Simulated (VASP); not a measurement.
These are PBE GGA, VASP's PBE PAW potentials (set 64) (plane waves; VASP) values and carry that method's errors.

VASP ran on this input.

**POSCAR**
```
Li2Se
1.0
  0.0000000000   3.0000000000   3.0000000000
  3.0000000000   0.0000000000   3.0000000000
  3.0000000000   3.0000000000   0.0000000000
Li Se
2 1
Direct
  0.2500000000   0.2500000000   0.2500000000
  0.7500000000   0.7500000000   0.7500000000
  0.0000000000   0.0000000000   0.0000000000
```

File KPOINTS:
```
Automatic mesh
0
Gamma
6 6 6
0 0 0
```

**INCAR**
```
! general
SYSTEM =Li2Se
PREC   =Accurate
ENCUT  =520
LREAL  =.FALSE.
LASPH  =.TRUE.

! electronic loop
EDIFF  =1E-6
NELM   =100
ALGO   =Normal
LMAXMIX=4

! smearing
ISMEAR =0
SIGMA  =0.05

! functional
GGA    =PE

! ions
IBRION =2
NSW    =60
ISIF   =3
EDIFFG =-0.02

! output
LWAVE  =.FALSE.
LCHARG =.FALSE.
```

POTCAR, in this order: Li_sv Se (PBE.64 set). Program: vasp_std.

Question: Estimate the energy per atom (σ→0), band gap (on the k-mesh).

Answer: 
energy per atom (σ→0): -3.711 eV/atom
band gap (on the k-mesh): 2.97 eV

File OSZICAR:
```
...
DAV:   7    -0.111243555009E+02    0.13310E-01   -0.15918E-01   440   0.193E+00    0.732E-01
DAV:   8    -0.111320698615E+02   -0.77144E-02   -0.20152E-02   384   0.100E+00    0.202E-01
DAV:   9    -0.111321545578E+02   -0.84696E-04   -0.12311E-03   484   0.212E-01    0.106E-01
DAV:  10    -0.111325031150E+02   -0.34856E-03   -0.65178E-04   340   0.159E-01    0.445E-02
DAV:  11    -0.111325055825E+02   -0.24675E-05   -0.28407E-05   406   0.390E-02    0.110E-02
DAV:  12    -0.111325119591E+02   -0.63765E-05   -0.94345E-06   356   0.209E-02    0.423E-03
DAV:  13    -0.111325114451E+02    0.51400E-06   -0.24904E-07   324   0.523E-03
   1 F= -.11132511E+02 E0= -.11132511E+02  d E =-.111325E+02
```

The compound is Li2Se in the antifluorite structure. Ions and cell were free to relax, but the run met its stopping criterion at the first step, so the values belong to the starting cell (a = 6.0 Å).
